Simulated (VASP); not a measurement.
VASP ran on this input.

### POSCAR
```
Mo
1
   -1.5750000000     1.5750000000     1.5750000000
    1.5750000000    -1.5750000000     1.5750000000
    1.5750000000     1.5750000000    -1.5750000000
Mo
1
Direct
  0.0000000000   0.0000000000   0.0000000000
```

### INCAR
```
SYSTEM = Mo
PREC = Accurate
ENCUT = 180
EDIFF = 1E-6
NELM = 100
ALGO = Normal
LREAL = .FALSE.
LASPH = .TRUE.
ISMEAR = 1
SIGMA = 0.1
GGA = PE
LMAXMIX = 4
LWAVE = .FALSE.
LCHARG = .FALSE.
ISIF = 3
IBRION = 2
NSW = 40
EDIFFG = -0.01
```

File KPOINTS:
```
Automatic mesh
0
Gamma
12 12 12
0 0 0
```

POTCAR, in this order: Mo_sv (PBE.64 set). Program: vasp_std.

What VASP printed:

standard output:
```
 POSCAR found type information on POSCAR Mo
 POSCAR found :  1 types and       1 ions
 Reading from existing POTCAR
 Reading from existing POTCAR
 LDA part: xc-table for (Slater+PW92), standard interpolation
 POSCAR, INCAR and KPOINTS ok, starting setup
 WAVECAR not read
 entering main loop
       N       E                     dE             d eps       ncg     rms          rms(c)
DAV:   1     0.164717577863E+02    0.16472E+02   -0.48954E+03  1901   0.608E+02
DAV:   2    -0.111866021741E+02   -0.27658E+02   -0.26683E+02  1752   0.157E+02
DAV:   3    -0.113636129650E+02   -0.17701E+00   -0.17678E+00  1829   0.110E+01
DAV:   4    -0.113637448605E+02   -0.13190E-03   -0.13189E-03  1752   0.344E-01
DAV:   5    -0.113637450727E+02   -0.21227E-06   -0.21118E-06  1791   0.127E-02    0.236E+01
DAV:   6    -0.104523272710E+02    0.91142E+00   -0.15079E+00  1677   0.142E+01    0.736E+00
DAV:   7    -0.103211679896E+02    0.13116E+00   -0.40810E-01  1785   0.720E+00    0.839E-01
DAV:   8    -0.103206796004E+02    0.48839E-03   -0.15989E-03  1632   0.396E-01    0.241E-01
DAV:   9    -0.103209019048E+02   -0.22230E-03   -0.11250E-04  1758   0.111E-01    0.459E-02
DAV:  10    -0.103208895822E+02    0.12323E-04   -0.10417E-06  1471   0.970E-03    0.114E-02
DAV:  11    -0.103208874382E+02    0.21440E-05   -0.69721E-07   911   0.965E-03    0.116E-03
DAV:  12    -0.103208868346E+02    0.60364E-06   -0.10349E-08   846   0.881E-04
   1 F= -.10320887E+02 E0= -.10320653E+02  d E =-.103209E+02
 curvature:   0.00 expect dE= 0.000E+00 dE for cont linesearch  0.000E+00
 trial: gam= 0.00000 g(F)=  0.464E-61 g(S)=  0.422E+02 ort = 0.000E+00 (trialstep = 0.100E+01)
 search vector abs. value=  0.422E+02
 bond charge predicted

 -----------------------------------------------------------------------------
|                                                                             |
|     EEEEEEE  RRRRRR   RRRRRR   OOOOOOO  RRRRRR      ###     ###     ###     |
|     E        R     R  R     R  O     O  R     R     ###     ###     ###     |
|     E        R     R  R     R  O     O  R     R     ###     ###     ###     |
|     EEEEE    RRRRRR   RRRRRR   O     O  RRRRRR       #       #       #      |
|     E        R   R    R   R    O     O  R   R                               |
|     E        R    R   R    R   O     O  R    R      ###     ###     ###     |
|     EEEEEEE  R     R  R     R  OOOOOOO  R     R     ###     ###     ###     |
|                                                                             |
|     Orbital orthonormalization failed in the inversion of matrix            |
|     LAPACK: Routine ZPOTRF failed! kpoint: 1 spin: 1                        |
|                                                                             |
|     Possible solutions for this issue are:                                  |
|     - Please check whether the atoms are too close to each other.           |
|     - Decreasing POTIM might help during relaxations or MDs.                |
|     - Deleting CHGCAR or WAVECAR if incompatible with the structure.        |
|     - Try calculating without symmetrizing (ISYM = 0 or ISYM = -1).         |
|                                                                             |
|       ---->  I REFUSE TO CONTINUE WITH THIS SICK JOB ... BYE!!! <----       |
|                                                                             |
 -----------------------------------------------------------------------------
```

Read input and log: which fault does this run have?
A. ENCUT is too low for a cell relaxation, so Pulay stress biases the volume
B. POTIM is too large for the ionic optimiser
C. LEPSILON was set for a metal
D. the mesh has unequal divisions along equivalent axes and breaks the lattice's symmetry

A, ENCUT is too low for a cell relaxation, so Pulay stress biases the volume. VASP stops with an error: Orbital orthonormalization failed in the inversion of matrix LAPACK: Routine ZPOTRF failed! kpoint: 1 spin: 1 Possible solutions for this issue are: - Please check whether the atoms are too close to each other. - Decreasing POTIM might help during relaxations or MDs. - Deleting CHGCAR or WAVECAR if incompatible with the structure. - Try calculating without symmetrizing (ISYM = 0 or ISYM = -1). ----> I REFUSE TO CONTINUE WITH THIS SICK JOB ... BYE!!! <----

To mend it, set ENCUT = 400.

The mended run (PBE GGA, plane waves, VASP's PBE PAW potentials (set 64)) converges, and its OSZICAR ends with
```
   3 F= -.10947400E+02 E0= -.10947259E+02  d E =-.777139E-03
```

The compound is Mo in the bcc structure. The mended run relaxed the cell; the failed one stopped after its first ionic step.
